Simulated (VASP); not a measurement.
Method: PBE GGA, VASP's PBE PAW potentials (set 64) (plane waves; VASP).

Input for VASP

### KPOINTS
```
Automatic mesh
0
G
1 1 1
0 0 0
```

POSCAR:
```
AlMg31O31
1.0
  8.4869590160   0.0000000000   0.0000000000
  0.0000000000   8.4869590160   0.0000000000
  0.0000000000   0.0000000000   8.4869590160
Mg O Al
31 31 1
Direct
  0.5000000000   0.0000000000   0.0000000000
  0.7500000000   0.2500000000   0.0000000000
  0.7500000000   0.0000000000   0.2500000000
  0.0000000000   0.0000000000   0.0000000000
  0.2500000000   0.2500000000   0.0000000000
  0.5044400000   0.4941650000   0.0029280000
  0.7500000000   0.7500000000   0.0000000000
  0.2500000000   0.0000000000   0.2500000000
  0.4970660000   0.2485670000   0.2512420000
  0.7505730000   0.4957010000   0.2452350000
  0.5000000000   0.0000000000   0.5000000000
  0.7500000000   0.2500000000   0.5000000000
  0.7500000000   0.0000000000   0.7500000000
  0.0000000000   0.5000000000   0.0000000000
  0.2500000000   0.7500000000   0.0000000000
  0.0000000000   0.2500000000   0.2500000000
  0.2451100000   0.5055400000   0.2463690000
  0.5005560000   0.7523360000   0.2555000000
  0.0000000000   0.0000000000   0.5000000000
  0.2500000000   0.2500000000   0.5000000000
  0.7500000000   0.7500000000   0.5000000000
  0.2500000000   0.0000000000   0.7500000000
  0.5000000000   0.2500000000   0.7500000000
  0.7500000000   0.5000000000   0.7500000000
  0.0000000000   0.7500000000   0.2500000000
  0.0000000000   0.5000000000   0.5000000000
  0.2500000000   0.7500000000   0.5000000000
  0.0000000000   0.2500000000   0.7500000000
  0.2500000000   0.5000000000   0.7500000000
  0.5000000000   0.7500000000   0.7500000000
  0.0000000000   0.7500000000   0.7500000000
  0.7555310000   0.2556130000   0.2494470000
  0.0000000000   0.5000000000   0.2500000000
  0.0000000000   0.2500000000   0.5000000000
  0.2466500000   0.2478550000   0.2549620000
  0.7537150000   0.7449610000   0.2518580000
  0.0000000000   0.0000000000   0.2500000000
  0.5049710000   0.2469650000   0.4995020000
  0.7532350000   0.4948680000   0.5022100000
  0.0000000000   0.7500000000   0.5000000000
  0.7500000000   0.2500000000   0.7500000000
  0.0000000000   0.5000000000   0.7500000000
  0.0000000000   0.2500000000   0.0000000000
  0.2511330000   0.7507590000   0.2554510000
  0.5000000000   0.0000000000   0.2500000000
  0.2540920000   0.5020120000   0.4953600000
  0.4950340000   0.7472610000   0.5017830000
  0.7500000000   0.0000000000   0.5000000000
  0.2500000000   0.2500000000   0.7500000000
  0.5000000000   0.5000000000   0.7500000000
  0.7500000000   0.7500000000   0.7500000000
  0.0000000000   0.0000000000   0.7500000000
  0.4957840000   0.2452320000   0.0007150000
  0.7484830000   0.5030700000  -0.0050940000
  0.0000000000   0.7500000000   0.0000000000
  0.2500000000   0.0000000000   0.5000000000
  0.2500000000   0.7500000000   0.7500000000
  0.5000000000   0.0000000000   0.7500000000
  0.2549090000   0.5009260000   0.0047540000
  0.4956340000   0.7522880000  -0.0019680000
  0.7500000000   0.0000000000   0.0000000000
  0.2500000000   0.0000000000   0.0000000000
  0.5020050000   0.5030870000   0.4967460000
```

### INCAR
```
SYSTEM = AlMg31O31
PREC = Normal; ENCUT = 400; LREAL = Auto
LASPH = T; ISYM = 0; NELECT = 252.0
EDIFF = 1E-5; NELM = 100; NELMIN = 4
ALGO = Fast
ISMEAR = 0; SIGMA = 0.05
GGA = PE
IBRION = 2; NSW = 70; ISIF = 2
EDIFFG = -0.03
LWAVE = F; LCHARG = F
```

POTCAR, in this order: Mg O Al (PBE.64 set). Program: vasp_gam.

The resulting files:

### OSZICAR
```
       N       E                     dE             d eps       ncg     rms          rms(c)
DAV:   1     0.222767797898E+04    0.22277E+04   -0.12007E+05   324   0.125E+03
DAV:   2    -0.152812757381E+03   -0.23805E+04   -0.22805E+04   464   0.324E+02
DAV:   3    -0.405473462354E+03   -0.25266E+03   -0.25086E+03   368   0.113E+02
DAV:   4    -0.410301436686E+03   -0.48280E+01   -0.48148E+01   368   0.170E+01
DAV:   5    -0.410361001816E+03   -0.59565E-01   -0.59528E-01   360   0.181E+00    0.397E+01
RMM:   6    -0.360914269987E+03    0.49447E+02   -0.22582E+02   316   0.313E+01    0.118E+01
RMM:   7    -0.361584378502E+03   -0.67011E+00   -0.14604E+01   317   0.720E+00    0.799E+00
RMM:   8    -0.361285532346E+03    0.29885E+00   -0.14685E+00   316   0.406E+00    0.102E+00
RMM:   9    -0.361297270888E+03   -0.11739E-01   -0.22766E-01   316   0.111E+00    0.506E-01
RMM:  10    -0.361309059318E+03   -0.11788E-01   -0.13807E-01   316   0.802E-01    0.513E-01
RMM:  11    -0.361302534564E+03    0.65248E-02   -0.22504E-02   316   0.358E-01    0.108E-01
RMM:  12    -0.361303631167E+03   -0.10966E-02   -0.10081E-02   317   0.246E-01    0.150E-01
RMM:  13    -0.361303024632E+03    0.60654E-03   -0.18338E-03   318   0.102E-01    0.296E-02
RMM:  14    -0.361303077823E+03   -0.53192E-04   -0.88507E-04   317   0.626E-02    0.344E-02
RMM:  15    -0.361303044935E+03    0.32888E-04   -0.97658E-05   306   0.241E-02    0.106E-02
RMM:  16    -0.361303045622E+03   -0.68705E-06   -0.22823E-05   193   0.109E-02
   1 F= -.36130305E+03 E0= -.36130298E+03  d E =-.361303E+03
       N       E                     dE             d eps       ncg     rms          rms(c)
DAV:   1    -0.361549561635E+03   -0.24652E+00   -0.12836E+02   352   0.324E+01    0.175E+00
RMM:   2    -0.361809384967E+03   -0.25982E+00   -0.30942E+00   316   0.445E+00    0.721E-01
RMM:   3    -0.361802270516E+03    0.71145E-02   -0.17143E-01   317   0.116E+00    0.558E-01
RMM:   4    -0.361791170767E+03    0.11100E-01   -0.64513E-02   317   0.576E-01    0.168E-01
RMM:   5    -0.361790973937E+03    0.19683E-03   -0.50324E-03   318   0.175E-01    0.106E-01
RMM:   6    -0.361790980328E+03   -0.63915E-05   -0.32889E-03   317   0.122E-01    0.676E-02
RMM:   7    -0.361790903898E+03    0.76430E-04   -0.37615E-04   312   0.450E-02    0.350E-02
RMM:   8    -0.361790951603E+03   -0.47705E-04   -0.54935E-04   315   0.507E-02    0.418E-02
RMM:   9    -0.361790907905E+03    0.43697E-04   -0.15702E-04   303   0.281E-02    0.819E-03
RMM:  10    -0.361790914844E+03   -0.69392E-05   -0.68041E-05   277   0.174E-02
   2 F= -.36179091E+03 E0= -.36179091E+03  d E =-.487869E+00
       N       E                     dE             d eps       ncg     rms          rms(c)
DAV:   1    -0.361816997177E+03   -0.26089E-01   -0.31874E+01   368   0.162E+01    0.824E-01
RMM:   2    -0.361873777200E+03   -0.56780E-01   -0.72151E-01   316   0.220E+00    0.364E-01
RMM:   3    -0.361870009206E+03    0.37680E-02   -0.39942E-02   317   0.565E-01    0.269E-01
RMM:   4    -0.361866902820E+03    0.31064E-02   -0.16177E-02   317   0.277E-01    0.633E-02
RMM:   5    -0.361866920091E+03   -0.17270E-04   -0.14502E-03   319   0.899E-02    0.361E-02
RMM:   6    -0.361866929123E+03   -0.90319E-05   -0.33255E-04   311   0.380E-02    0.208E-02
RMM:   7    -0.361866931802E+03   -0.26795E-05   -0.70985E-05   272   0.180E-02
   3 F= -.36186693E+03 E0= -.36186693E+03  d E =-.563886E+00
       N       E                     dE             d eps       ncg     rms          rms(c)
DAV:   1    -0.361900456719E+03   -0.33528E-01   -0.52932E+01   332   0.206E+01    0.111E+00
RMM:   2    -0.362003467687E+03   -0.10301E+00   -0.12096E+00   316   0.270E+00    0.462E-01
RMM:   3    -0.362001222573E+03    0.22451E-02   -0.66643E-02   317   0.705E-01    0.338E-01
RMM:   4    -0.361997819468E+03    0.34031E-02   -0.18848E-02   317   0.325E-01    0.809E-02
RMM:   5    -0.361997849364E+03   -0.29896E-04   -0.15575E-03   320   0.993E-02    0.519E-02
RMM:   6    -0.361997881221E+03   -0.31857E-04   -0.56123E-04   316   0.516E-02    0.309E-02
RMM:   7    -0.361997877595E+03    0.36260E-05   -0.12117E-04   299   0.249E-02    0.209E-02
RMM:   8    -0.361997884615E+03   -0.70199E-05   -0.35959E-05   231   0.140E-02
   4 F= -.36199788E+03 E0= -.36199788E+03  d E =-.130953E+00
       N       E                     dE             d eps       ncg     rms          rms(c)
DAV:   1    -0.361992747729E+03    0.51299E-02   -0.96101E+00   368   0.875E+00    0.483E-01
RMM:   2    -0.362012646703E+03   -0.19899E-01   -0.23171E-01   316   0.116E+00    0.205E-01
RMM:   3    -0.362012241136E+03    0.40557E-03   -0.13315E-02   317   0.309E-01    0.148E-01
RMM:   4    -0.362011540910E+03    0.70023E-03   -0.38087E-03   317   0.141E-01    0.307E-02
RMM:   5    -0.362011562071E+03   -0.21161E-04   -0.39796E-04   313   0.470E-02    0.184E-02
RMM:   6    -0.362011568553E+03   -0.64825E-05   -0.67012E-05   261   0.173E-02
   5 F= -.36201157E+03 E0= -.36201157E+03  d E =-.144637E+00
       N       E                     dE             d eps       ncg     rms          rms(c)
DAV:   1    -0.362024875741E+03   -0.13314E-01   -0.42567E+00   336   0.609E+00    0.329E-01
RMM:   2    -0.362033213933E+03   -0.83382E-02   -0.10417E-01   316   0.877E-01    0.171E-01
RMM:   3    -0.362032806956E+03    0.40698E-03   -0.58111E-03   317   0.217E-01    0.125E-01
RMM:   4    -0.362032300029E+03    0.50693E-03   -0.30263E-03   317   0.129E-01    0.402E-02
RMM:   5    -0.362032263966E+03    0.36063E-04   -0.26262E-04   313   0.375E-02    0.155E-02
RMM:   6    -0.362032268386E+03   -0.44197E-05   -0.96574E-05   278   0.184E-02
   6 F= -.36203227E+03 E0= -.36203227E+03  d E =-.206998E-01
       N       E                     dE             d eps       ncg     rms          rms(c)
DAV:   1    -0.362032713409E+03   -0.44944E-03   -0.21463E-01   368   0.136E+00    0.750E-02
RMM:   2    -0.362033112036E+03   -0.39863E-03   -0.51718E-03   316   0.195E-01    0.376E-02
RMM:   3    -0.362033090061E+03    0.21975E-04   -0.29671E-04   317   0.486E-02    0.272E-02
RMM:   4    -0.362033065739E+03    0.24322E-04   -0.14823E-04   307   0.285E-02    0.851E-03
RMM:   5    -0.362033064628E+03    0.11106E-05   -0.13394E-05   193   0.847E-03
   7 F= -.36203306E+03 E0= -.36203306E+03  d E =-.214961E-01
       N       E                     dE             d eps       ncg     rms          rms(c)
DAV:   1    -0.362034947170E+03   -0.18814E-02   -0.11917E+00   352   0.321E+00    0.158E-01
RMM:   2    -0.362036994848E+03   -0.20477E-02   -0.24493E-02   316   0.432E-01    0.695E-02
RMM:   3    -0.362036880736E+03    0.11411E-03   -0.12653E-03   317   0.107E-01    0.493E-02
RMM:   4    -0.362036775703E+03    0.10503E-03   -0.53864E-04   317   0.537E-02    0.129E-02
RMM:   5    -0.362036775357E+03    0.34560E-06   -0.42077E-05   240   0.164E-02
   8 F= -.36203678E+03 E0= -.36203678E+03  d E =-.371073E-02
```

### OUTCAR
```
------------------------ aborting loop because EDIFF is reached ----------------------------------------
  FORCE on cell =-STRESS in cart. coord.  units (eV):
  Direction    XX          YY          ZZ          XY          YZ          ZX
  --------------------------------------------------------------------------------------
  Total        5.8733075      5.8739155      6.6127799      0.0049376      0.0005189      0.0060839
  in kB       15.3934870     15.3950805     17.3315870      0.0129411      0.0013601      0.0159455
  external PRESSURE =      16.0400515 kB  Pullay stress =       0.0000000 kB
  volume of cell :      611.30
      direct lattice vectors                 reciprocal lattice vectors
     8.486959016  0.000000000  0.000000000     0.117827834  0.000000000  0.000000000
     0.000000000  8.486959016  0.000000000     0.000000000  0.117827834  0.000000000
     0.000000000  0.000000000  8.486959016     0.000000000  0.000000000  0.117827834
 POSITION                                       TOTAL-FORCE (eV/Angst)
 -----------------------------------------------------------------------------------
      4.24284      8.48590      0.00871         0.006457     -0.004385      0.004355
      6.36923      2.11591      0.00135         0.000845      0.005836      0.004623
      6.36629      8.48525      2.11880        -0.014208      0.002622      0.015086
      0.00032      8.48596      8.48499         0.001003      0.001983      0.008835
      2.11928      2.11777      0.00443         0.003931      0.003024     -0.006332
      4.24445      4.24089      8.46188        -0.000175      0.001631     -0.019312
      6.36798      6.36681      0.00226         0.006587     -0.002365      0.000969
      2.12116      8.48604      2.12197         0.021866      0.001162      0.003829
      4.24467      2.11192      2.12308         0.000979      0.021644     -0.017051
      6.37462      4.24130      2.12007        -0.019650      0.001374     -0.007016
      4.24543      8.48491      4.24555        -0.006069      0.004560     -0.019633
      6.37531      2.11226      4.24589         0.001699     -0.005319      0.003542
      6.37202      8.48475      6.37056         0.004227      0.003360      0.005503
      0.00160      4.24341      0.00412        -0.002238     -0.004016      0.016859
      2.11948      6.36867      0.00466         0.001671     -0.007142     -0.004404
      0.00190      2.12183      2.11776        -0.003830      0.011684      0.018204
      2.11559      4.24471      2.12303         0.014629     -0.007505     -0.016482
      4.24502      6.37181      2.12366        -0.001829     -0.019060     -0.015445
      0.00057      8.48666      4.24804         0.001793     -0.002503     -0.001830
      2.11600      2.11367      4.24770        -0.006484     -0.005453     -0.001045
      6.37533      6.37065      4.24756        -0.000986      0.006371     -0.000441
      2.11533      0.00024      6.37199         0.007640     -0.006890      0.001241
      4.24498      2.11484      6.37528        -0.002111     -0.016493      0.004412
      6.37063      4.24102      6.37419         0.023197      0.002347      0.009668
      8.48588      6.36492      2.11887         0.014315     -0.019772      0.017264
      0.00200      4.24252      4.24367        -0.004140      0.002429     -0.015445
      2.11500      6.37284      4.24942        -0.002034     -0.001357     -0.008459
      0.00221      2.11531      6.37090        -0.005796     -0.005184     -0.001093
      2.12058      4.24298      6.37535        -0.028353     -0.004308      0.007151
      4.24426      6.36801      6.37681         0.004057      0.020197     -0.000376
      0.00112      6.37088      6.37194         0.001262     -0.003062     -0.004202
      6.35736      2.12933      2.12785        -0.015517      0.017014      0.007194
      0.00111      4.24381      2.14209         0.001519     -0.007096      0.005721
      0.00163      2.14637      4.23952         0.002484     -0.002412      0.009830
      2.13205      2.13073      2.13016         0.015193      0.014020      0.003739
      6.35653      6.35415      2.12864        -0.012930     -0.015360      0.009326
      8.48676      8.48640      2.12764         0.007384     -0.001346      0.013871
      4.24604      2.24895      4.24671        -0.005726      0.013664      0.008753
      6.23835      4.24037      4.24636        -0.013980      0.011254      0.007418
      0.00121      6.33919      4.24049        -0.000130      0.002219      0.008365
      6.35748      2.12783      6.36382        -0.009934      0.017417     -0.007759
      0.00241      4.24306      6.34835        -0.006276     -0.004866     -0.006444
      0.00156      2.13092      0.00505        -0.004050      0.006908      0.010651
      2.13210      6.35656      2.13112         0.012330     -0.022376     -0.001202
      4.24368      8.48529      2.14586         0.005851      0.001687     -0.010529
      2.25487      4.24345      4.24732        -0.001595     -0.007392      0.006234
      4.24610      6.23295      4.24867        -0.002172      0.001285      0.000826
      6.34304      8.48494      4.23961        -0.012602      0.001275      0.012541
      2.13287      2.13042      6.36534         0.005299      0.008418     -0.015143
      4.24556      4.24056      6.23925         0.001329      0.007573      0.009210
      6.35744      6.35465      6.36521        -0.013919     -0.012763     -0.017851
      0.00045      8.48648      6.36249         0.004873     -0.002510     -0.008015
      4.24338      2.14143      0.00682         0.009600      0.007173     -0.018359
      6.34370      4.24116      0.00343        -0.000506      0.001727     -0.003015
      8.48684      6.35490      0.00587         0.007612     -0.007656      0.008566
      2.14679      8.48649      4.24198         0.004448     -0.001798      0.003320
      2.13229      6.35554      6.36643         0.008109     -0.010396     -0.018108
      4.24340      8.48509      6.35003         0.009384      0.002254     -0.011950
      2.14567      4.24339      0.00625        -0.002150     -0.003519     -0.012838
      4.24421      6.34115      0.00714        -0.000400      0.004629     -0.017429
      6.35631      8.48452      0.00601        -0.013900      0.008980      0.007591
      2.13118      8.48685      0.00741         0.011420     -0.006023      0.007291
      4.24666      4.24173      4.25121        -0.009302      0.002610      0.025219
 -----------------------------------------------------------------------------------
    total drift:                               -0.003661     -0.001867     -0.005035
  FREE ENERGIE OF THE ION-ELECTRON SYSTEM (eV)
  ---------------------------------------------------
  free  energy   TOTEN  =      -362.0367753572 eV

  energy  without entropy=     -362.0367753572  energy(sigma->0) =     -362.03677536

 reached required accuracy - stopping structural energy minimisation
```
(Selected blocks of OUTCAR.)

**CONTCAR**
```
AlMg31O31
   1.00000000000000
     8.4869590160000001    0.0000000000000000    0.0000000000000000
     0.0000000000000000    8.4869590160000001    0.0000000000000000
     0.0000000000000000    0.0000000000000000    8.4869590160000001
  Mg              O               Al
    31    31     1
Direct
     0.4999252336291435    0.9998755953381778    0.0010259674251119
     0.7504725443979705    0.2493128948804179    0.0001585704707962
     0.7501264085630422    0.9997988301565474    0.2496539529613062
     0.0000373334199437    0.9998819555029471    0.9997682214506054
     0.2497099791557061    0.2495326178466562    0.0005215198085319
     0.5001148989546930    0.4996944862623069    0.9970446667456502
     0.7503256256544963    0.7501878836526774    0.0002666706431518
     0.2499320205751301    0.9998919857394982    0.2500271734310980
     0.5001404255141544    0.2488430769193232    0.2501582954281507
     0.7511072697213539    0.4997429532343546    0.2498032596602048
     0.5002292757204829    0.9997587360595945    0.5002445229884661
     0.7511886613382555    0.2488830571936960    0.5002844512109538
     0.7508012990128876    0.9997392913284501    0.7506291551011779
     0.0001888615219260    0.4999914471432833    0.0004859163522540
     0.2497339517122482    0.7504067959499161    0.0005486379259791
     0.0002233768187306    0.2500111659846661    0.2495313450956409
     0.2492759068054873    0.5001449353496957    0.2501521514664122
     0.5001817236004523    0.7507762592633291    0.2502266824338938
     0.0000665815207861    0.9999643176316313    0.5005377662560219
     0.2493231688289038    0.2490495600637705    0.5004968571225279
     0.7511908162326359    0.7506394391994196    0.5004807968247740
     0.2492445761093359    0.0000287112678000    0.7507982373863676
     0.5001767619222326    0.2491866210018957    0.7511853869777514
     0.7506369669080309    0.4997101011494027    0.7510570273608428
     0.9998727956023474    0.7499646295181137    0.2496615332542375
     0.0002361299719819    0.4998868604552741    0.5000221755546912
     0.2492058521531901    0.7508977808766811    0.5007001449478484
     0.0002606713818005    0.2492429200755034    0.7506697714386401
     0.2498629980422760    0.4999417214196766    0.7511931047678311
     0.5000921413084258    0.7503285061663738    0.7513651752559700
     0.0001314529720548    0.7506669301992813    0.7507920222423142
     0.7490739437941799    0.2508945790484465    0.2507197326531571
     0.0001307449968796    0.5000391088387612    0.2523976133959583
     0.0001926104742770    0.2529018891063882    0.4995338063329139
     0.2512148806100334    0.2510596493544125    0.2509915714692117
     0.7489765647258916    0.7486957735290337    0.2508125115513485
     0.9999770000464219    0.9999338308454979    0.2506952037654405
     0.5003021359659736    0.2649885706689616    0.5003803347387987
     0.7350513205271044    0.4996340847172022    0.5003390501302396
     0.0001427240292785    0.7469325667501850    0.4996477250758862
     0.7490885568716537    0.2507178826128477    0.7498346968372002
     0.0002835909232917    0.4999505854035555    0.7480121715006895
     0.0001835673477797    0.2510814142759090    0.0005945122964802
     0.2512209764072633    0.7489797468133488    0.2511056490079540
     0.5000230416227295    0.9998029224811849    0.2528415887714511
     0.2656866180131156    0.4999960041896183    0.5004519535318478
     0.5003090970493477    0.7344152799722922    0.5006121322129158
     0.7473868830635311    0.9997618369859885    0.4995441572391214
     0.2513118118622976    0.2510227833039830    0.7500137764398178
     0.5002450674987908    0.4996562989348127    0.7351569414255642
     0.7490837755152138    0.7487541516194660    0.7499990165011455
     0.0000534816743936    0.9999437369370703    0.7496787809039980
     0.4999881944955266    0.2523206432114798    0.0008037177539604
     0.7474639425568527    0.4997263269150715    0.0004045551576942
     0.9999864116549864    0.7487838475359540    0.0006912657381584
     0.2529521265965588    0.9999451739578736    0.4998230803768550
     0.2512427669830870    0.7488589966630843    0.7501431602450160
     0.4999908036358623    0.9997794602492923    0.7482102167016222
     0.2528195937795336    0.4999898799167888    0.0007358962470777
     0.5000860460247448    0.7471636258452244    0.0008415170316222
     0.7489499995238167    0.9997125468631664    0.0007086776984826
     0.2511122923040493    0.9999868541517372    0.0008735091752241
     0.5003747203554216    0.4997938814710129    0.5009103181039418
```

At this cut-off the stress carries a Pulay error, which pulls relaxed volumes low. The cell is charged, with a uniform compensating background. The supercell is sampled at Γ alone, which is coarse: total energies, pressure and levels can be off, energies of defects by several tenths of an eV.

The cell is a supercell with a defect, built from MgO (rock salt): Al_Mg-vac_O, charge -1. The run is not spin-polarised, so no state with unpaired spins was tried.
